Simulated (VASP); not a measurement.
Method: PBEsol GGA, VASP's PBE PAW potentials (set 64) (plane waves; VASP).

VASP ran on this input.

### POSCAR
```
Be2C
1
    0.0000000000     2.1585273664     2.1585273664
    2.1585273664    -0.0000000000     2.1585273664
    2.1585273664     2.1585273664     0.0000000000
Be C
2 1
Direct
  0.2500000000   0.2500000000   0.2500000000
  0.7500000000   0.7500000000   0.7500000000
  1.0000000000   0.0000000000   1.0000000000
```

**INCAR**
```
ALGO=Normal
EDIFF=1E-6
EDIFFG=-0.02
ENCUT=620
GGA=PS
IBRION=2
ISIF=3
ISMEAR=0
LASPH=.True.
LCHARG=.False.
LREAL=.False.
LWAVE=.False.
NELM=100
NSW=40
PREC=Accurate
SIGMA=0.05
SYSTEM=Be2C
```

### KPOINTS
```
kpoints
0
Gamma
 9 9 9
0 0 0
```

POTCAR, in this order: Be C (PBE.64 set). Program: vasp_std.

Output of the run:

OSZICAR:
```
       N       E                     dE             d eps       ncg     rms          rms(c)
DAV:   1     0.633908613499E+01    0.63391E+01   -0.46943E+03   568   0.105E+03
DAV:   2    -0.190127885365E+02   -0.25352E+02   -0.24409E+02   848   0.143E+02
DAV:   3    -0.194624513198E+02   -0.44966E+00   -0.44966E+00   752   0.186E+01
DAV:   4    -0.194636702297E+02   -0.12189E-02   -0.12189E-02   848   0.109E+00
DAV:   5    -0.194636712749E+02   -0.10452E-05   -0.10452E-05   720   0.192E-02    0.525E+00
DAV:   6    -0.184808002051E+02    0.98287E+00   -0.39218E+00   576   0.111E+01    0.214E+00
DAV:   7    -0.184259773089E+02    0.54823E-01   -0.15839E-01   808   0.310E+00    0.123E+00
DAV:   8    -0.184133417777E+02    0.12636E-01   -0.99916E-03   584   0.127E+00    0.148E-01
DAV:   9    -0.184133508169E+02   -0.90392E-05   -0.81460E-05   912   0.945E-02    0.112E-01
DAV:  10    -0.184133711481E+02   -0.20331E-04   -0.10802E-04   648   0.711E-02    0.120E-02
DAV:  11    -0.184133670687E+02    0.40794E-05   -0.15768E-05   688   0.245E-02    0.421E-03
DAV:  12    -0.184133668177E+02    0.25103E-06   -0.22462E-06   536   0.106E-02
   1 F= -.18413367E+02 E0= -.18413367E+02  d E =-.184134E+02
```

OUTCAR:
```
------------------------ aborting loop because EDIFF is reached ----------------------------------------
  FORCE on cell =-STRESS in cart. coord.  units (eV):
  Direction    XX          YY          ZZ          XY          YZ          ZX
  --------------------------------------------------------------------------------------
  Total       -0.0461205     -0.0461205     -0.0461205     -0.0000000     -0.0000000     -0.0000000
  in kB       -3.6736829     -3.6736829     -3.6736829     -0.0000000     -0.0000000     -0.0000000
  external PRESSURE =      -3.6736829 kB  Pullay stress =       0.0000000 kB
  volume of cell :       20.11
      direct lattice vectors                 reciprocal lattice vectors
     0.000000000  2.158527366  2.158527366    -0.231639407  0.231639407  0.231639407
     2.158527366  0.000000000  2.158527366     0.231639407 -0.231639407  0.231639407
     2.158527366  2.158527366  0.000000000     0.231639407  0.231639407 -0.231639407
  FREE ENERGIE OF THE ION-ELECTRON SYSTEM (eV)
  ---------------------------------------------------
  free  energy   TOTEN  =       -18.4133668177 eV

  energy  without entropy=      -18.4133668177  energy(sigma->0) =      -18.41336682

 reached required accuracy - stopping structural energy minimisation
```
(Selected blocks of OUTCAR.)

The compound is Be2C in the antifluorite structure. It was relaxed first.
